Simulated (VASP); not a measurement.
Given:

```
CELL_PARAMETERS angstrom
      5.84378     0.00000     0.00000
      2.92189     5.06086     0.00000
      0.00000     0.00000    20.80600
ATOMIC_POSITIONS crystal
  Ti 0.83333 0.33333 0.33302
  Ti 0.33333 0.33333 0.33302
  Ti 0.83333 0.83333 0.33302
  Ti 0.33333 0.83333 0.33302
  Ti 0.00000 0.00000 0.44434
  Ti 0.50000 0.00000 0.44434
  Ti 0.00000 0.50000 0.44434
  Ti 0.50000 0.50000 0.44434
  Ti 0.83333 0.33333 0.55566
  Ti 0.33333 0.33333 0.55566
  Ti 0.83333 0.83333 0.55566
  Ti 0.33333 0.83333 0.55566
  Ti 0.00000 0.00000 0.66698
  Ti 0.50000 0.00000 0.66698
  Ti 0.00000 0.50000 0.66698
  Ti 0.50000 0.50000 0.66698
  C  0.33333 0.33333 0.73435
```

Calculation: PBE GGA, VASP's PBE PAW potentials (set 64) (plane waves; VASP). Run with PREC = Normal, EDIFF = 1E-5, 400 eV cut-off, 5×5×1 Γ-centred mesh, first-order Methfessel-Paxton smearing of 0.10 eV, potentials Ti C.

The cell is held fixed, and only the ions move.

Problem. The ions are relaxed. What does this cell relax into?

Solution. 
```
CELL_PARAMETERS angstrom
      5.84378     0.00000     0.00000
      2.92189     5.06086     0.00000
      0.00000     0.00000    20.80600
ATOMIC_POSITIONS crystal
  Ti 0.82615 0.34771 0.33897
  Ti 0.33333 0.33333 0.34357
  Ti 0.82615 0.82615 0.33897
  Ti 0.34771 0.82615 0.33897
  Ti 0.00000 0.00000 0.43623
  Ti 0.49864 0.00273 0.44503
  Ti 0.00273 0.49864 0.44503
  Ti 0.49864 0.49864 0.44503
  Ti 0.83325 0.33350 0.55657
  Ti 0.33333 0.33333 0.56845
  Ti 0.83325 0.83325 0.55657
  Ti 0.33350 0.83325 0.55657
  Ti 0.00000 0.00000 0.65735
  Ti 0.51262 0.97476 0.66783
  Ti 0.97476 0.51262 0.66783
  Ti 0.51262 0.51262 0.66783
  C  0.33333 0.33333 0.70354
```

Problem. How much energy does the relaxation gain?

Solution. The energy (σ→0) changes by -65.2 meV/atom, in 31 ionic steps, of which the table lists the first 25.

| step | E(σ→0) (eV) | max force (eV/Å) | pressure (GPa) | volume (Å³) |
|---|---|---|---|---|
| 1 | -124.9675 | 3.387 | -2.23 | 615.33 |
| 2 | -125.6375 | 0.995 | -1.35 | 615.33 |
| 3 | -125.6740 | 0.767 | -1.01 | 615.33 |
| 4 | -125.8200 | 0.562 | -0.80 | 615.33 |
| 5 | -125.9045 | 0.644 | -0.38 | 615.33 |
| 6 | -125.9494 | 0.473 | -0.24 | 615.33 |
| 7 | -125.9961 | 0.274 | 0.09 | 615.33 |
| 8 | -126.0157 | 0.342 | 0.21 | 615.33 |
| 9 | -126.0162 | 0.289 | 0.19 | 615.33 |
| 10 | -126.0328 | 0.164 | 0.15 | 615.33 |
| 11 | -126.0341 | 0.199 | 0.14 | 615.33 |
| 12 | -126.0422 | 0.171 | 0.27 | 615.33 |
| 13 | -126.0466 | 0.135 | 0.43 | 615.33 |
| 14 | -126.0467 | 0.126 | 0.47 | 615.33 |
| 15 | -126.0516 | 0.138 | 0.54 | 615.33 |
| 16 | -126.0522 | 0.181 | 0.57 | 615.33 |
| 17 | -126.0559 | 0.098 | 0.63 | 615.33 |
| 18 | -126.0584 | 0.108 | 0.74 | 615.33 |
| 19 | -126.0604 | 0.137 | 0.73 | 615.33 |
| 20 | -126.0612 | 0.178 | 0.72 | 615.33 |
| 21 | -126.0641 | 0.152 | 0.72 | 615.33 |
| 22 | -126.0667 | 0.138 | 0.71 | 615.33 |
| 23 | -126.0691 | 0.103 | 0.69 | 615.33 |
| 24 | -126.0719 | 0.098 | 0.64 | 615.33 |
| 25 | -126.0719 | 0.098 | 0.65 | 615.33 |

The cell is a thin slab with vacuum, built from Ti (hcp): (001) face, C adsorbed.
